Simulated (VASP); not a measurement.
Output of a VASP run:

OSZICAR:
```
       N       E                     dE             d eps       ncg     rms          rms(c)
DAV:   1     0.882982638896E+02    0.88298E+02   -0.83294E+03 26984   0.124E+03
DAV:   2    -0.130190721549E+02   -0.10132E+03   -0.90663E+02 26677   0.247E+02
DAV:   3    -0.161456236701E+02   -0.31266E+01   -0.30309E+01 32740   0.524E+01
DAV:   4    -0.161783939172E+02   -0.32770E-01   -0.32749E-01 29910   0.459E+00
DAV:   5    -0.161792566881E+02   -0.86277E-03   -0.86276E-03 34655   0.853E-01    0.164E+01
DAV:   6    -0.175332781606E+02   -0.13540E+01   -0.14908E+01 28159   0.848E+01    0.248E+01
DAV:   7    -0.148918820829E+02    0.26414E+01   -0.96413E+00 33295   0.809E+01    0.879E+00
DAV:   8    -0.148855335622E+02    0.63485E-02   -0.47755E-01 30761   0.105E+01    0.425E+00
DAV:   9    -0.147983383193E+02    0.87195E-01   -0.13195E-01 38164   0.771E+00    0.181E+00
DAV:  10    -0.147871173835E+02    0.11221E-01   -0.42556E-02 39844   0.406E+00    0.718E-01
DAV:  11    -0.147862040563E+02    0.91333E-03   -0.30491E-03 37578   0.102E+00    0.288E-01
DAV:  12    -0.147859677563E+02    0.23630E-03   -0.37140E-04 37673   0.306E-01    0.681E-02
DAV:  13    -0.147859806667E+02   -0.12910E-04   -0.60911E-05 34802   0.160E-01    0.444E-02
DAV:  14    -0.147859762965E+02    0.43702E-05   -0.66848E-06 38253   0.621E-02    0.154E-02
DAV:  15    -0.147859767617E+02   -0.46511E-06   -0.24566E-06 36408   0.356E-02    0.470E-03
DAV:  16    -0.147859768400E+02   -0.78327E-07   -0.46295E-07 25794   0.119E-02
   1 F= -.14785977E+02 E0= -.14785511E+02  d E =-.139707E-02  mag=     3.3189
```

**OUTCAR**
```
------------------------ aborting loop because EDIFF is reached ----------------------------------------
  FORCE on cell =-STRESS in cart. coord.  units (eV):
  Direction    XX          YY          ZZ          XY          YZ          ZX
  --------------------------------------------------------------------------------------
  Total        0.1449147      0.1505098      0.1556087      0.0000000      0.0000000      0.7434206
  in kB        8.3076930      8.6284532      8.9207619      0.0000000      0.0000000     42.6189457
  external PRESSURE =       8.6189693 kB  Pullay stress =       0.0000000 kB
  volume of cell :       27.95
      direct lattice vectors                 reciprocal lattice vectors
     2.727941315  0.000000000 -0.054558826     0.366723490  0.000000000  0.007334470
     0.000000000  2.727941315  0.000000000     0.000000000  0.366576801  0.000000000
    -0.075140860  0.000000000  3.757043017     0.005325466  0.000000000  0.266273278
 POSITION                                       TOTAL-FORCE (eV/Angst)
 -----------------------------------------------------------------------------------
      0.00000      0.00000      0.00000         0.000000      0.000000      0.000000
      1.32640      1.36397      1.85124        -0.000000      0.000000      0.000000
 -----------------------------------------------------------------------------------
    total drift:                               -0.000000      0.000000      0.000000
  FREE ENERGIE OF THE ION-ELECTRON SYSTEM (eV)
  ---------------------------------------------------
  free  energy   TOTEN  =       -14.7859768400 eV

  energy  without entropy=      -14.7845797715  energy(sigma->0) =      -14.78551115

 total charge

# of ion       s       p       d       tot
------------------------------------------
    1        0.406   0.443   6.111   6.961
    2        0.710   0.652   8.049   9.410
--------------------------------------------------
tot          1.116   1.095  14.160  16.371

 magnetization (x)

# of ion       s       p       d       tot
------------------------------------------
    1        0.005  -0.007   2.957   2.956
    2       -0.025  -0.065   0.431   0.341
--------------------------------------------------
tot         -0.019  -0.072   3.388   3.297
```
(Selected blocks of OUTCAR.)

**POSCAR**
```
FePt
1
    2.7279413155     0.0000000000    -0.0545588263
    0.0000000000     2.7279413155     0.0000000000
   -0.0751408603     0.0000000000     3.7570430167
Fe Pt
1 1
Direct
  0.0000000000   0.0000000000   0.0000000000
  0.5000000000   0.5000000000   0.5000000000
```

Task: Write an INCAR and KPOINTS that could have produced this output.

Result: This is not unique; one that fits is the input of the run itself, PBE GGA, plane waves, VASP's PBE PAW potentials (set 64).

File KPOINTS:
```
Automatic mesh
0
Gamma
12 12 10
0 0 0
```

**INCAR**
```
# general
SYSTEM  = FePt
PREC    = Accurate
ENCUT   = 480
LREAL   = .False.
LASPH   = .True.

# electronic loop
EDIFF   = 1E-7
NELM    = 100
ALGO    = Normal
LMAXMIX = 6

# smearing
ISMEAR  = 1
SIGMA   = 0.1

# functional
GGA     = PE

# spin
ISPIN   = 2
MAGMOM  = 2.9 0.3

# ions
ISIF    = 2

# output
LWAVE   = .False.
LCHARG  = .False.
LORBIT  = 10
```

POTCAR, in this order: Fe Pt (PBE.64 set). Program: vasp_std.

The compound is FePt in the L1_0 structure. This cell was strained or had an atom moved on purpose.
